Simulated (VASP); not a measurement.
Output of a VASP run:

OSZICAR:
```
       N       E                     dE             d eps       ncg     rms          rms(c)
DAV:   1     0.120851214896E+03    0.12085E+03   -0.95750E+03 14238   0.117E+03
DAV:   2    -0.681525395861E+01   -0.12767E+03   -0.12381E+03 15306   0.336E+02
DAV:   3    -0.116727347893E+02   -0.48575E+01   -0.47721E+01 26256   0.540E+01
DAV:   4    -0.117451108433E+02   -0.72376E-01   -0.72353E-01 15528   0.625E+00
DAV:   5    -0.117459735867E+02   -0.86274E-03   -0.86271E-03 19532   0.545E-01    0.916E+00
DAV:   6    -0.111826171327E+02    0.56336E+00   -0.43587E+00 17550   0.268E+01    0.323E+00
DAV:   7    -0.110173007962E+02    0.16532E+00   -0.52499E-01 16776   0.778E+00    0.142E+00
DAV:   8    -0.110051811842E+02    0.12120E-01   -0.15319E-02 19344   0.109E+00    0.697E-01
DAV:   9    -0.110038790280E+02    0.13022E-02   -0.24570E-03 19476   0.406E-01    0.236E-01
DAV:  10    -0.110036670729E+02    0.21196E-03   -0.38374E-04 20470   0.161E-01    0.606E-02
DAV:  11    -0.110036668066E+02    0.26636E-06   -0.30840E-05 19052   0.564E-02    0.209E-02
DAV:  12    -0.110036702433E+02   -0.34368E-05   -0.40900E-06 17478   0.189E-02    0.870E-03
DAV:  13    -0.110036711151E+02   -0.87179E-06   -0.69088E-07 10890   0.886E-03
   1 F= -.11003671E+02 E0= -.10998077E+02  d E =-.111885E-01  mag=     0.3316
```

File OUTCAR:
```
------------------------ aborting loop because EDIFF is reached ----------------------------------------
  FORCE on cell =-STRESS in cart. coord.  units (eV):
  Direction    XX          YY          ZZ          XY          YZ          ZX
  --------------------------------------------------------------------------------------
  Total       -1.8363020     -1.6300238     -1.0472206     -0.0032032     -0.0365060     -0.0007164
  in kB     -111.6174413    -99.0790654    -63.6540594     -0.1947046     -2.2189741     -0.0435481
  external PRESSURE =     -91.4501887 kB  Pullay stress =       0.0000000 kB
  volume of cell :       26.36
      direct lattice vectors                 reciprocal lattice vectors
     2.652300000  0.000000000  0.000000000     0.377031256  0.217679114  0.000000000
    -1.326150000  2.296959000  0.000000000     0.000000000  0.435358228  0.000000000
     0.000000000  0.000000000  4.326600000     0.000000000  0.000000000  0.231128369
 POSITION                                       TOTAL-FORCE (eV/Angst)
 -----------------------------------------------------------------------------------
      1.32475      2.24822      2.20125         0.001516      0.084292     -0.316029
      1.32755      0.81440      4.28865        -0.001516     -0.084292      0.316029
 -----------------------------------------------------------------------------------
    total drift:                                0.000046      0.000020     -0.000067
  FREE ENERGIE OF THE ION-ELECTRON SYSTEM (eV)
  ---------------------------------------------------
  free  energy   TOTEN  =       -11.0036711151 eV

  energy  without entropy=      -10.9924825873  energy(sigma->0) =      -10.99807685

 total charge

# of ion       s       p       d       tot
------------------------------------------
    1        2.034   0.093   0.000   2.127
    2        0.449   6.215   7.155  13.819
--------------------------------------------------
tot          2.483   6.308   7.155  15.946

 magnetization (x)

# of ion       s       p       d       tot
------------------------------------------
    1       -0.000  -0.001   0.000  -0.001
    2        0.002   0.011   0.306   0.319
--------------------------------------------------
tot          0.002   0.010   0.306   0.318
```
(Selected blocks of OUTCAR.)

### POSCAR
```
LiRh
1
    2.6523000000     0.0000000000     0.0000000000
   -1.3261500000     2.2969590000     0.0000000000
    0.0000000000     0.0000000000     4.3266000000
Li Rh
1 1
Direct
 -0.0111370000  -0.0212210000   0.5087720000
  0.6778040000   0.3545540000  -0.0087720000
```

Q: Reconstruct the remaining input files.

A: One answer among several that fit: the input of the run itself, LDA (Ceperley-Alder, Perdew-Zunger), plane waves, VASP's LDA PAW potentials (set 64).

### INCAR
```
! general
SYSTEM =LiRh
PREC   =Accurate
ENCUT  =400
LREAL  =.FALSE.
LASPH  =.TRUE.

! electronic loop
EDIFF  =1E-6
NELM   =100
ALGO   =Normal
LMAXMIX=4

! smearing
ISMEAR =0
SIGMA  =0.1

! spin
ISPIN  =2

! ions
ISIF   =2

! output
LWAVE  =.FALSE.
LCHARG =.FALSE.
LORBIT =11
```

**KPOINTS**
```
Regular mesh
0
G
 10 10 5
0 0 0
```

POTCAR, in this order: Li_sv Rh_pv (LDA.64 set). Program: vasp_std. The INCAR's line for the spin-polarised start is left out here.

At this cut-off the stress carries a Pulay error, which pulls relaxed volumes low. The run has a spin-polarised start.

The structure comes from a computed database's LiRh entry; how it stands against other phases isn't given here. The cell was not relaxed at this level, atoms are displaced from their ideal sites.
